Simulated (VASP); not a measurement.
VASP runs on BaTi₂As₂O (space group P4/mmm) share one base input (LDA (Ceperley-Alder, Perdew-Zunger), plane waves, VASP's LDA PAW potentials (set 64)) and change the settings named in each case.

KPOINTS:
```
kpoints
0
G
6 6 3
0 0 0
```

POSCAR:
```
BaTi2As2O
4.064970
  1.0000000000   0.0000000000   0.0000000000
  0.0000000000   1.0000000000   0.0000000000
  0.0000000000   0.0000000000   1.8124094397
Ba Ti As O
1 2 2 1
Direct
  0.5000000000   0.5000000000   0.5000000000
  0.0000000000   0.5000000000   0.0000000000
  0.5000000000   0.0000000000   0.0000000000
  0.0000000000   0.0000000000   0.2430000000
  0.0000000000   0.0000000000   0.7570000000
  0.5000000000   0.5000000000   0.0000000000
```

INCAR:
```
ALGO=Normal   ! blocked Davidson
LASPH=.TRUE.   ! aspherical one-centre terms
LREAL=.FALSE.   ! projection in real space or not
NELM=100
LWAVE=.FALSE.
SYSTEM=BaTi2As2O
LCHARG=.FALSE.
EDIFF=1E-6
ISIF=2   ! forces and stress, cell fixed
ISMEAR=-1   ! Fermi-Dirac
PREC=Accurate
LMAXMIX=4   ! l cut-off of mixed one-centre charges
SIGMA=0.1   ! width (eV)
ENCUT=400   ! plane-wave cut-off (eV)
```

POTCAR, in this order: Ba_sv Ti_sv As O (LDA.64 set). Program: vasp_std.

| change | E(σ→0) (eV/atom) | pressure (GPa) | largest force (eV/Å) | −TS (eV) |
|---|---|---|---|---|
| base run | -7.6368 | -7.46 | 0.363 | -0.1237 |
| GGA = PS, POTCAR Ba_sv Ti_sv As O (PBE.64 set) | ? | ? | ? | ? |
| GGA_COMPAT = .FALSE., LNONCOLLINEAR = .TRUE., LSORBIT = .TRUE., MAGMOM = 0.0 0.0 0.0 0.0 0.0 0.0 0.0 0.0 0.0 0.0 0.0 0.0 0.0 0.0 0.0 0.0 0.0 0.0, program vasp_ncl | -7.6776 | -7.47 | 0.360 | -0.1240 |
| KPOINTS 4×4×2 Γ-centred mesh | -7.6216 | -7.47 | 0.340 | -0.1409 |
| LDAU = .TRUE., LDAUJ = 0 0 0 0, LDAUL = -1 2 -1 -1, LDAUTYPE = 2, LDAUU = 0 8.0 0 0 | -5.7401 | -1.05 | 0.263 | -0.0852 |

Question: Some entries are withheld; supply them.

Answer: 
- GGA = PS, POTCAR Ba_sv Ti_sv As O (PBE.64 set), E(σ→0) (eV/atom): -7.3414
- GGA = PS, POTCAR Ba_sv Ti_sv As O (PBE.64 set), pressure (GPa): -4.87
- GGA = PS, POTCAR Ba_sv Ti_sv As O (PBE.64 set), largest force (eV/Å): 0.222
- GGA = PS, POTCAR Ba_sv Ti_sv As O (PBE.64 set), −TS (eV): -0.1204

All runs are non-spin-polarised (the spin-orbit one starts from zero moments) and no magnetic order was tried, so the +U row describes a state held non-magnetic, although so large a U on Ti 3d favours local moments. Energies of different potentials or functionals have different zeros. At this cut-off the stress carries a Pulay error, which pulls relaxed volumes low.

The structure comes from a computed database's BaTi2As2O entry (P4/mmm); how it stands against other phases isn't given here. The cell was not relaxed at this level, forces remain on its atoms, and it may have been scaled.
